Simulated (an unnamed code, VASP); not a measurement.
# Ti7AlN8 (random alloy of the rock-salt TiN-AlN line, x = 0.125): VASP beside the unnamed code, part 2 of 2

Aim: how closely do two programs agree when they are given the same cell, functional and k mesh? Of the first pair: The structure shown is the start of the unnamed-code relaxation below; VASP solves that cell, so the two are compared at the walk's first step.

VASP 6.6.1 and the unnamed code.

So far: Set-up; the unnamed code: relaxation, PBE.

## 3. VASP: single point, PBE, start cell, pair 1

Level of this step: PBE, no spin polarisation; plane waves and PAW (Ti_sv, N, Al) (VASP).

The same cell, functional, mesh and smearing now go to VASP, with its own data sets.

Lines of VASP's logs that name or quote its potential files are left out.

INCAR reads:

```
SYSTEM = Ti7AlN8
PREC = Accurate
ENCUT = 520
EDIFF = 1E-06
NELM = 120
ISMEAR = -1
SIGMA = 0.1
LREAL = Auto
ALGO = Normal
GGA = PE
NBANDS = 304
LASPH = .TRUE.
LORBIT = 11
LWAVE = .FALSE.
LCHARG = .FALSE.
ISIF = 2
GGA_COMPAT = .FALSE.
KPAR = 8
```

POSCAR reads:

```
Ti7AlN8
1.0
    8.4550000000      0.0000000000      0.0000000000
    0.0000000000      8.4550000000      0.0000000000
    0.0000000000      0.0000000000      8.4550000000
Ti N Al
28 32 4
Direct
    0.0038438794      0.9985452395      0.9987463040
    0.0041277351      0.2481963335      0.2507510349
    0.2492371378      0.9990892963      0.2526788882
    0.2501005322      0.2513778829      0.9973979894
    0.0021289178      0.9983796570      0.4997043170
    0.9983560024      0.2490597280      0.7483737433
    0.2473565937      0.0005440568      0.7539325843
    0.2482318155      0.2540035482      0.5001182732
    0.0002838557      0.5014547605      0.0007096393
    0.9995150798      0.7513897102      0.2519810763
    0.2526788882      0.7536014193      0.0051685393
    0.0003784743      0.5020697812      0.5007451212
    0.0005440568      0.7518036665      0.7494736842
    0.2528444707      0.7504435245      0.4991129509
    0.4991957422      0.0000946186      0.9985334122
    0.5009461857      0.2514015376      0.2474157303
    0.7493672383      0.0000827912      0.2467534004
    0.7508338261      0.2468953282      0.9999053814
    0.4999408634      0.9981667652      0.5030159669
    0.7470845653      0.0013010053      0.7518746304
    0.5012536960      0.5003311650      0.0001774098
    0.4992667061      0.7442341810      0.2524541691
    0.7496747487      0.4997161443      0.2500413956
    0.7505854524      0.7492962744      0.0011709048
    0.5051803666      0.4955056180      0.4984742756
    0.5000946186      0.7494618569      0.7531519811
    0.7469899468      0.5007451212      0.7511886458
    0.7513305736      0.7505736251      0.5006623300
    0.2474630396      0.0020461266      0.9945594323
    0.2494145476      0.2534594914      0.2451330574
    0.9973979894      0.9995860438      0.2479243051
    0.0027084565      0.2521348315      0.0011945594
    0.2477942046      0.9993731520      0.5012536960
    0.2479952691      0.2484092253      0.7499704317
    0.0017622708      0.9995505618      0.7479006505
    0.9984861029      0.2504553519      0.5049674749
    0.2491661739      0.4973033708      0.9991720875
    0.2522057954      0.7506800710      0.2520875222
    0.9992903607      0.5011590775      0.2498166765
    0.9967001774      0.7465759905      0.9988054406
    0.2452158486      0.4992785334      0.5019633353
    0.2495328208      0.7504435245      0.7509757540
    0.0008870491      0.5002956830      0.7526670609
    0.9984861029      0.7509994086      0.5001774098
    0.7516499113      0.9989355411      0.0028976937
    0.7503962153      0.2517445299      0.2477350680
    0.5007451212      0.0019988173      0.2479716144
    0.4961797753      0.2526552336      0.0009698403
    0.7546540509      0.9956120639      0.5029213483
    0.7520402129      0.2495683028      0.7485748078
    0.4985334122      0.0012300414      0.7472856298
    0.4997634536      0.2520638675      0.5017740982
    0.7514606742      0.5005558841      0.0016085157
    0.7551744530      0.7510348906      0.2497575399
    0.4973506801      0.4987817859      0.2476404494
    0.4995860438      0.7523358959      0.0005085748
    0.7521348315      0.5059846245      0.4994086339
    0.7493199290      0.7516144293      0.7492371378
    0.5030632762      0.4997397989      0.7485393258
    0.4998344175      0.7527380248      0.5008752218
    0.2482199882      0.5029568303      0.2512123004
    0.2504671792      0.5002838557      0.7484092253
    0.5038557067      0.2507983442      0.7471555293
    0.7518982850      0.2501123596      0.4995623891
```

KPOINTS reads:

```
Automatic mesh
0
Gamma
2 2 2
0 0 0
```

The projector-augmented-wave data sets are Ti_sv, N and Al (PBE family, release 64).

Run with:

```bash
$ mpirun -np 8 vasp_std
```

Numbers of over 12 decimals in the logs are rounded to 6 here.

What it wrote:

```text
[banner, memory and clock lines left out]
running    8 mpi-ranks, on    1 nodes
[...]
|                                                                             |
|           W    W    AA    RRRRR   N    N  II  N    N   GGGG   !!!           |
|           W    W   A  A   R    R  NN   N  II  NN   N  G    G  !!!           |
|           W    W  A    A  R    R  N N  N  II  N N  N  G       !!!           |
|           W WW W  AAAAAA  RRRRR   N  N N  II  N  N N  G  GGG   !            |
|           WW  WW  A    A  R   R   N   NN  II  N   NN  G    G                |
|           W    W  A    A  R    R  N    N  II  N    N   GGGG   !!!           |
|                                                                             |
|     For optimal performance we recommend to set                             |
|       NCORE = 2 up to number-of-cores-per-socket                            |
|     NCORE specifies how many cores store one orbital (NPAR=cpu/NCORE).      |
|     This setting can greatly improve the performance of VASP for DFT.       |
|     The default, NCORE=1 might be grossly inefficient on modern             |
|     multi-core architectures or massively parallel machines. Do your        |
|     Unfortunately you need to use the default for GW and RPA                |
|     calculations (for HF NCORE is supported but not extensively tested      |
|     yet).                                                                   |
|                                                                             |

 LDA part: xc-table for (Slater+PW92), standard interpolation
 POSCAR, INCAR and KPOINTS ok, starting setup
[...]
entering main loop
       N       E                     dE             d eps       ncg     rms          rms(c)
DAV:   1     0.856308618546E+04    0.85631E+04   -0.23118E+05  4872   0.208E+03
DAV:   2     0.118032005573E+04   -0.73828E+04   -0.71436E+04  4864   0.678E+02
DAV:   3    -0.533335515469E+03   -0.17137E+04   -0.16509E+04  6384   0.269E+02
DAV:   4    -0.741282877660E+03   -0.20795E+03   -0.20508E+03  7144   0.923E+01
[...]
DAV:  21    -0.604316812638E+03   -0.25012E-05   -0.25591E-05  7080   0.239E-02    0.130E-02
DAV:  22    -0.604316812757E+03   -0.11919E-06   -0.10552E-05  6048   0.173E-02    0.623E-03
DAV:  23    -0.604316813502E+03   -0.74496E-06   -0.27590E-06  4192   0.781E-03
   1 F= -.60431681E+03 E0= -.60389414E+03  d E =-.845355E+00
```

OUTCAR, selected parts (step 3):

```text
  Total        7.9043555      8.4357134      6.5685492     -0.0860812     -0.0439535      0.4505888
  in kB       20.9525174     22.3610176     17.4116210     -0.2281803     -0.1165101      1.1944008
  external PRESSURE =      20.2417186 kB  Pullay stress =       0.0000000 kB

 POSITION                                       TOTAL-FORCE (eV/Angst)
 -----------------------------------------------------------------------------------
      0.03250      8.44270      8.44440        -0.409805      0.168841     -0.036752
      0.03490      2.09850      2.12010        -0.292883     -0.052890     -0.245400
      2.10730      8.44730      2.13640         0.192053      0.431597     -0.422817
      2.11460      2.12540      8.43300        -0.466564     -0.861720      0.583087
      0.01800      8.44130      4.22500         0.260192     -0.081686      0.088893
      8.44110      2.10580      6.32750         0.288963     -0.177748      0.632375
      2.09140      0.00460      6.37450         0.084125     -0.355899     -0.807875
      2.09880      2.14760      4.22850        -0.243533     -1.150644     -0.535948
      0.00240      4.23980      0.00600        -0.818747     -0.237319     -0.132492
      8.45090      6.35300      2.13050        -0.106376      0.199153     -0.092669
      2.13640      6.37170      0.04370        -0.261442      0.322705     -0.558666
      0.00320      4.24500      4.23380        -0.669707      0.167555      0.115983
      0.00460      6.35650      6.33680        -0.410840      0.093601     -0.051123
      2.13780      6.34500      4.22000        -0.216202      0.610377      0.152981
[...]
-----------------------------------------------------------------------------------
    total drift:                               -0.033241     -0.019785     -0.019171

  FREE ENERGIE OF THE ION-ELECTRON SYSTEM (eV)
  ---------------------------------------------------
  free  energy   TOTEN  =      -604.3168135022 eV

  energy  without entropy=     -603.4714585418  energy(sigma->0) =     -603.89413602

[... 3 further parts left out ...]
[key lines of the parts left out:]
E-fermi :  11.3440
```

The run ends at a pressure of 2.02 GPa, with forces up to 2.3 eV/Å.

## 4. Side by side

Known differences besides the potentials themselves: the cutoff is 420 eV in the unnamed code and 520 eV in VASP (PREC = Accurate, projectors in real space). Total energies have different zeros and are not compared.

Forces on 8 of the 64 atoms, those with the largest forces and the largest differences (eV/Å; atoms numbered as in POSCAR):

```tsv
atom	unnamed code x, y, z	VASP x, y, z
Ti17	-0.035, -0.095, -0.032	-0.040, -0.092, -0.007
N34	1.447, 1.680, -0.268	1.465, 1.697, -0.269
N48	0.689, -0.361, -1.560	0.694, -0.363, -1.578
N49	-0.566, 1.767, -0.398	-0.569, 1.785, -0.402
N50	-1.635, 0.245, -1.238	-1.652, 0.248, -1.254
N52	1.492, -0.467, 1.072	1.509, -0.472, 1.088
N57	-0.147, -1.961, 0.096	-0.147, -1.978, 0.098
N59	-1.834, -1.331, 0.119	-1.855, -1.348, 0.120
```

The forces differ by 8.3 meV/Å r.m.s., which is 1.4 % of the r.m.s. force of 0.604 eV/Å (both taken over all components).

## 5. The unnamed code: relaxation, PBE

This run makes the geometry at which the two programs are then compared. The cell compared in this pair holds 605.81 Å³, against 604.42 Å³ for the pair before.

The structure compared here is the end of the unnamed-code relaxation.

This is the run of step 2 again, met here at its other cell.

## 6. VASP: single point, PBE, relaxed cell, pair 2

The same cell, functional, mesh and smearing now go to VASP, with its own data sets.

INCAR, as its differences from that of step 3:

```diff
@@ -2,3 +2,3 @@
 PREC = Accurate
-ENCUT = 520
+ENCUT = 600
 EDIFF = 1E-06
```

POSCAR reads:

```
Ti7AlN8
1.0
    8.4603360000      0.0024120000      0.0032190000
    0.0024120000      8.4638780000     -0.0008550000
    0.0032190000     -0.0008550000      8.4602130000
Ti N Al
28 32 4
Direct
    0.0007600000      0.0021400000      0.9994200000
    0.9997500000      0.2485000000      0.2477700000
    0.2508000000      0.0011700000      0.2506900000
    0.2485800000      0.2452300000      0.0025400000
    0.0025000000      0.9987400000      0.5007800000
    0.0001900000      0.2486700000      0.7526600000
    0.2491700000      0.9995300000      0.7494200000
    0.2487000000      0.2460300000      0.4974700000
    0.9953900000      0.4984600000      0.9995700000
    0.9977900000      0.7521100000      0.2506700000
    0.2509500000      0.7554800000      0.9988300000
    0.9969500000      0.5017500000      0.5006800000
    0.9986100000      0.7519000000      0.7496600000
    0.2507600000      0.7546800000      0.5013400000
    0.4995900000      0.0006400000      0.0008400000
    0.5004200000      0.2491800000      0.2488700000
    0.7496000000      0.9996700000      0.2480600000
    0.7516100000      0.2511700000      0.0011900000
    0.4976500000      0.9964200000      0.4991400000
    0.7516800000      0.9961900000      0.7524600000
    0.5053600000      0.5003500000      0.0024100000
    0.5026800000      0.7515800000      0.2507000000
    0.7502900000      0.5008800000      0.2488700000
    0.7496000000      0.7495800000      0.9994000000
    0.5031100000      0.5045200000      0.4973100000
    0.5018900000      0.7511200000      0.7494300000
    0.7515200000      0.5042500000      0.7516300000
    0.7495300000      0.7495100000      0.5008000000
    0.2499500000      0.0001100000      0.0004000000
    0.2509600000      0.2601900000      0.2509500000
    0.0011200000      0.0000400000      0.2499900000
    0.9991600000      0.2500500000      0.9993400000
    0.2498900000      0.0013400000      0.4996500000
    0.2574600000      0.2586900000      0.7488300000
    0.0010800000      0.0009000000      0.7503400000
    0.9910800000      0.2498300000      0.5013100000
    0.2502900000      0.5006500000      0.0009800000
    0.2501400000      0.7415600000      0.2500100000
    0.0096600000      0.5006600000      0.2501300000
    0.9999200000      0.7508400000      0.0002600000
    0.2500000000      0.4992300000      0.4989300000
    0.2511400000      0.7401600000      0.7502500000
    0.0107800000      0.4994200000      0.7501900000
    0.9989400000      0.7503900000      0.4998800000
    0.7505000000      0.0005600000      0.0004500000
    0.7490500000      0.2510700000      0.2592800000
    0.4992500000      0.0010900000      0.2498400000
    0.5012800000      0.2503200000      0.9915900000
    0.7502200000      0.0072600000      0.5000700000
    0.7430900000      0.2513100000      0.7432000000
    0.4994900000      0.0082100000      0.7500700000
    0.5070600000      0.2498700000      0.5065300000
    0.7503900000      0.4999500000      0.0003500000
    0.7503300000      0.7494500000      0.2508800000
    0.4903600000      0.4998000000      0.2496600000
    0.5005200000      0.7509100000      0.9992400000
    0.7501300000      0.4921600000      0.5000800000
    0.7496700000      0.7494400000      0.7495800000
    0.4921300000      0.4940900000      0.7500800000
    0.5011900000      0.7505900000      0.5006400000
    0.2493200000      0.5019000000      0.2490500000
    0.2527400000      0.4980500000      0.7512700000
    0.5006200000      0.2523900000      0.7475000000
    0.7478900000      0.2483200000      0.5028800000
```

KPOINTS is that of step 3.

Run with:

```bash
$ mpirun -np 8 vasp_std
```

What it wrote:

```text
[banner, memory and clock lines left out]
running    8 mpi-ranks, on    1 nodes
[...]
[... a notice as in an earlier step ...]

 LDA part: xc-table for (Slater+PW92), standard interpolation
 POSCAR, INCAR and KPOINTS ok, starting setup
[...]
entering main loop
       N       E                     dE             d eps       ncg     rms          rms(c)
DAV:   1     0.904021164367E+04    0.90402E+04   -0.25272E+05  4864   0.229E+03
DAV:   2     0.130664922115E+04   -0.77336E+04   -0.74979E+04  4864   0.725E+02
DAV:   3    -0.512589158248E+03   -0.18192E+04   -0.17489E+04  6312   0.283E+02
DAV:   4    -0.743345569842E+03   -0.23076E+03   -0.22763E+03  7136   0.994E+01
[...]
DAV:  21    -0.606207721655E+03   -0.30603E-05   -0.15386E-05  6672   0.186E-02    0.918E-03
DAV:  22    -0.606207722861E+03   -0.12054E-05   -0.81771E-06  5584   0.158E-02    0.569E-03
DAV:  23    -0.606207723197E+03   -0.33666E-06   -0.19587E-06  3824   0.712E-03
   1 F= -.60620772E+03 E0= -.60582973E+03  d E =-.755988E+00
```

From OUTCAR (step 6):

```text
  Total        0.9639609      0.9471731      0.9773419      0.0056853      0.0068992     -0.0007980
  in kB        2.5493636      2.5049653      2.5847522      0.0150357      0.0182462     -0.0021104
  external PRESSURE =       2.5463604 kB  Pullay stress =       0.0000000 kB

 POSITION                                       TOTAL-FORCE (eV/Angst)
 -----------------------------------------------------------------------------------
      0.00965      0.01726      8.45531        -0.001742     -0.002389      0.000001
      8.45962      2.10547      2.09919         0.001589      0.002132      0.005381
      2.12266      0.01029      2.12170        -0.001805     -0.003952     -0.001037
      2.10367      2.07619      0.02208        -0.002462      0.000642     -0.005059
      0.02517      8.45279      4.23586        -0.003743      0.001238     -0.000338
      0.00463      2.10407      6.36745        -0.003937      0.002631     -0.006801
      2.11289      8.45986      6.34020        -0.000810     -0.001381      0.002557
      2.10628      2.08254      4.20929         0.003089      0.006565     -0.000343
      8.42575      4.22045      8.45935         0.005205      0.003573      0.000347
      8.44426      6.36796      2.12329         0.003061     -0.001345      0.003857
      2.12816      6.39404      8.45048        -0.002350     -0.001110      0.003473
      8.43735      4.24873      4.23864         0.009096     -0.003872      0.001137
      8.45280      6.36576      6.34485         0.002453     -0.003917     -0.005192
      2.12495      6.38770      4.24161        -0.004078     -0.005163     -0.002440
[...]
-----------------------------------------------------------------------------------
    total drift:                                0.008712     -0.002547      0.002471

  FREE ENERGIE OF THE ION-ELECTRON SYSTEM (eV)
  ---------------------------------------------------
  free  energy   TOTEN  =      -606.2077231973 eV

  energy  without entropy=     -605.4517348079  energy(sigma->0) =     -605.82972900

[... 1 part as in an earlier step ...]

[... 2 further parts left out ...]
[key lines of the parts left out:]
E-fermi :  11.2154
```

The run ends at a pressure of 0.25 GPa, with forces up to 0.025 eV/Å.

## 7. Comparison

What differs besides the data sets and the points named for the pairs above, as far as they apply: the cutoff is 420 eV in the unnamed code and 600 eV in VASP (PREC = Accurate, projectors in real space). Total energies have different zeros and are not compared.

Both answers:

```tsv
quantity	unnamed code	VASP	difference
pressure (GPa)	0.02	0.25	-0.23
```

The largest component of a force difference here is 18 meV/Å.

## 8. Results

| Property | Result |
| --- | --- |
| r.m.s. force difference (single point, PBE, start cell, pair 1) | 1.4 % of the r.m.s. force |
| difference in pressure (single point, PBE, relaxed cell, pair 2) | -0.23 GPa |

The r.m.s. force difference is 1.4 % of the r.m.s. force (single point, PBE, start cell, pair 1), within the 3 % picked in this series as the mark of a large difference. How closely two codes agree says nothing of how well the functional describes the real material.

[Lines on the potential files, build, host, timing and source positions are cut from VASP's logs without a mark.]

[Logs are printed without paths, hosts, clocks, repeated set-up lines and the standing remarks that a program may print on its own settings, such as how far it seeks lower states.]

[Hosts, paths, dates, database ids (printed as entryN), source tags and the programs' standing remarks are cut or masked in the printed files.]

[VASP runs that did not converge can be left out without a line of their own.]
